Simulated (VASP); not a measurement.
VASP runs on SiMo$_{3}$ (space group Pm-3n) share one base input (PBE GGA, plane waves, VASP's PBE PAW potentials (set 64)) and change the settings named in each case.

### KPOINTS
```
Automatic mesh
0
Gamma
5 5 5
0 0 0
```

File POSCAR:
```
SiMo3
9.77940
  0.5000000000   0.0000000000   0.0000000000
  0.0000000000   0.5000000000   0.0000000000
  0.0000000000   0.0000000000   0.5000000000
Si Mo
2 6
Cart
  0.2500000000   0.2500000000   0.2500000000
  0.0000000000   0.0000000000   0.0000000000
  0.0000000000   0.2500000000   0.1250000000
  0.0000000000   0.2500000000   0.3750000000
  0.1250000000   0.0000000000   0.2500000000
  0.3750000000   0.0000000000   0.2500000000
  0.2500000000   0.1250000000   0.0000000000
  0.2500000000   0.3750000000   0.0000000000
```

### INCAR
```
# general
SYSTEM  = SiMo3
PREC    = Accurate
ENCUT   = 300
LREAL   = .FALSE.
LASPH   = .TRUE.   # aspherical one-centre terms

# electronic loop
EDIFF   = 1E-6   # SCF stop (eV)
NELM    = 100
ALGO    = Normal
LMAXMIX = 4

# smearing
ISMEAR  = -1   # Fermi-Dirac
SIGMA   = 0.136   # width (eV)

# functional
GGA     = PE

# ions
ISIF    = 2

# output
LWAVE   = .FALSE.
LCHARG  = .FALSE.
```

POTCAR, in this order: Si Mo_sv (PBE.64 set). Program: vasp_std.

```csv
change,E(σ→0) (eV/atom),pressure (GPa),−TS (eV)
base run,-9.8803,2.37,-0.2115
"GGA removed, POTCAR Si Mo_sv (LDA.64 set)",-10.9555,-8.73,-0.2110
"GGA_COMPAT = .FALSE., LNONCOLLINEAR = .TRUE., LSORBIT = .TRUE., MAGMOM = 0.0 0.0 0.0 0.0 0.0 0.0 0.0 0.0 0.0 0.0 0.0 0.0 0.0 0.0 0.0 0.0 0.0 0.0 0.0 0.0 0.0 0.0 0.0 0.0, program vasp_ncl",-9.9561,[?],[?]
KPOINTS 4×4×4 Γ-centred mesh,-9.8561,[?],[?]
```

Complete the blanks.

- KPOINTS 4×4×4 Γ-centred mesh, pressure (GPa): 3.64
- KPOINTS 4×4×4 Γ-centred mesh, −TS (eV): -0.2641
- GGA_COMPAT = .FALSE., LNONCOLLINEAR = .TRUE., LSORBIT = .TRUE., MAGMOM = 0.0 0.0 0.0 0.0 0.0 0.0 0.0 0.0 0.0 0.0 0.0 0.0 0.0 0.0 0.0 0.0 0.0 0.0 0.0 0.0 0.0 0.0 0.0 0.0, program vasp_ncl, pressure (GPa): 2.43
- GGA_COMPAT = .FALSE., LNONCOLLINEAR = .TRUE., LSORBIT = .TRUE., MAGMOM = 0.0 0.0 0.0 0.0 0.0 0.0 0.0 0.0 0.0 0.0 0.0 0.0 0.0 0.0 0.0 0.0 0.0 0.0 0.0 0.0 0.0 0.0 0.0 0.0, program vasp_ncl, −TS (eV): -0.2123

Energies of different potentials or functionals have different zeros.  At 300 eV the pressure can carry a Pulay error. The k-mesh isn't shown to be converged: going from 5×5×5 to 4×4×4 moves the pressure and −TS far more than spin–orbit coupling does, so the small spin–orbit shifts hold for the 5×5×5 mesh only.

Left out are runs that ran out of time, are held back, or changed the cell or the kind of run, fixed moments of cells without a moment, rows past the twelfth, gaps on odd meshes, pressures of charged cells and columns that move by less than the noise.

The structure comes from a computed database's SiMo3 entry (Pm-3n); how it stands against other phases isn't given here. The cell was not relaxed at this level.
